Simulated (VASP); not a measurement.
Given:

```
Na2S
1.0
    0.00000     3.27000     3.27000
    3.27000     0.00000     3.27000
    3.27000     3.27000     0.00000
Na S
2 1
Direct
  0.23930   0.26070   0.27599
  0.75000   0.75000   0.75000
  0.00000   0.00000   0.00000
```

Computed with PBE GGA, VASP's PBE PAW potentials (set 64) (plane waves; VASP). Settings: 400 eV cut-off, 5×5×5 Γ-centred mesh, Gaussian smearing of 0.050 eV, potentials Na_pv S.

The ions are relaxed. What does this cell relax into?

```
Na2S
1.0
    0.00000     3.27000     3.27000
    3.27000     0.00000     3.27000
    3.27000     3.27000     0.00000
Na S
2 1
Direct
  0.24667   0.25374   0.25828
  0.74629   0.75319   0.75879
  0.99634   0.00378   0.00893
```
Space group Fm-3m (225), at a tolerance of 0.03 Å.

How much energy does the relaxation gain?

The energy (σ→0) changes by -6.2 meV/atom, in 7 ionic steps.

| step | E(σ→0) (eV) | max force (eV/Å) | pressure (GPa) | volume (Å³) |
|---|---|---|---|---|
| 1 | -9.9555 | 0.290 | 0.29 | 69.93 |
| 2 | -9.9613 | 0.239 | 0.27 | 69.93 |
| 3 | -9.9717 | 0.095 | 0.19 | 69.93 |
| 4 | -9.9640 | 0.205 | 0.27 | 69.93 |
| 5 | -9.9734 | 0.056 | 0.21 | 69.93 |
| 6 | -9.9739 | 0.034 | 0.21 | 69.93 |
| 7 | -9.9742 | 0.007 | 0.21 | 69.93 |

The compound is Na2S in the antifluorite structure. In the starting cell atoms are displaced from their ideal sites. This run relaxes the ions in a fixed cell.
